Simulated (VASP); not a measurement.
Level of theory: LDA (Ceperley-Alder, Perdew-Zunger), VASP's LDA PAW potentials (set 64) (plane waves; VASP).

Input for VASP

KPOINTS:
```
Automatic mesh
0
Gamma
6 6 6
0 0 0
```

POSCAR:
```
Sc3InN
1
    4.4059420000     0.0000000000     0.0000000000
    0.0000000000     4.4059420000     0.0000000000
    0.0000000000     0.0000000000     4.4059420000
In N Sc
1 1 3
Direct
  0.0000000000   0.0000000000   0.0000000000
  0.5000000000   0.5000000000   0.5000000000
  0.5000000000   0.5000000000   0.0000000000
  0.0000000000   0.5000000000   0.5000000000
  0.5000000000   0.0000000000   0.5000000000
```

### INCAR
```
ALGO=Normal
EDIFF=1E-6
ENCUT=400
ISIF=2
ISMEAR=-1
LASPH=.TRUE.
LCHARG=.FALSE.
LMAXMIX=4
LREAL=.FALSE.
LWAVE=.FALSE.
NELM=100
PREC=Accurate
SIGMA=0.1
SYSTEM=Sc3InN
```

POTCAR, in this order: In_d N Sc_sv (LDA.64 set). Program: vasp_std.

What VASP printed:

### OSZICAR
```
       N       E                     dE             d eps       ncg     rms          rms(c)
DAV:   1     0.869161042593E+03    0.86916E+03   -0.19829E+04  1208   0.170E+03
DAV:   2     0.567312895216E+02   -0.81243E+03   -0.80562E+03  1704   0.794E+02
DAV:   3    -0.383274311759E+02   -0.95059E+02   -0.93683E+02  1976   0.328E+02
DAV:   4    -0.457510017996E+02   -0.74236E+01   -0.72037E+01  1920   0.725E+01
DAV:   5    -0.461268782854E+02   -0.37588E+00   -0.36751E+00  2024   0.183E+01    0.190E+01
DAV:   6    -0.394301839102E+02    0.66967E+01   -0.43277E+01  1786   0.424E+01    0.765E+00
DAV:   7    -0.390878558575E+02    0.34233E+00   -0.25710E+00  1850   0.120E+01    0.412E+00
DAV:   8    -0.389822145445E+02    0.10564E+00   -0.42861E-01  1748   0.542E+00    0.898E-01
DAV:   9    -0.389714605905E+02    0.10754E-01   -0.69246E-02  2072   0.198E+00    0.522E-01
DAV:  10    -0.389697664670E+02    0.16941E-02   -0.75299E-03  1820   0.641E-01    0.207E-01
DAV:  11    -0.389696649869E+02    0.10148E-03   -0.17604E-03  1952   0.277E-01    0.630E-02
DAV:  12    -0.389696529851E+02    0.12002E-04   -0.12084E-04  1898   0.879E-02    0.257E-02
DAV:  13    -0.389696525531E+02    0.43199E-06   -0.10316E-05  1552   0.333E-02    0.975E-03
DAV:  14    -0.389696522239E+02    0.32920E-06   -0.84800E-06  1490   0.177E-02
   1 F= -.38969652E+02 E0= -.38929937E+02  d E =-.794304E-01
```

**OUTCAR**
```
------------------------ aborting loop because EDIFF is reached ----------------------------------------
  FORCE on cell =-STRESS in cart. coord.  units (eV):
  Direction    XX          YY          ZZ          XY          YZ          ZX
  --------------------------------------------------------------------------------------
  Total       -1.7532425     -1.7532425     -1.7532425      0.0000000      0.0000000      0.0000000
  in kB      -32.8425036    -32.8425036    -32.8425036      0.0000000      0.0000000      0.0000000
  external PRESSURE =     -32.8425036 kB  Pullay stress =       0.0000000 kB
  volume of cell :       85.53
      direct lattice vectors                 reciprocal lattice vectors
     4.405942000  0.000000000  0.000000000     0.226966220  0.000000000  0.000000000
     0.000000000  4.405942000  0.000000000     0.000000000  0.226966220  0.000000000
     0.000000000  0.000000000  4.405942000     0.000000000  0.000000000  0.226966220
  FREE ENERGIE OF THE ION-ELECTRON SYSTEM (eV)
  ---------------------------------------------------
  free  energy   TOTEN  =       -38.9696522239 eV

  energy  without entropy=      -38.8902218465  energy(sigma->0) =      -38.92993704
```
(Selected blocks of OUTCAR.)

At this cut-off the stress carries a Pulay error, which pulls relaxed volumes low.

The structure comes from a measured Sc3InN entry of the Crystallography Open Database, whose conditions weren't checked. The cell was not relaxed at this level. The electron count is odd and the run is not spin-polarised, which forces a metal.
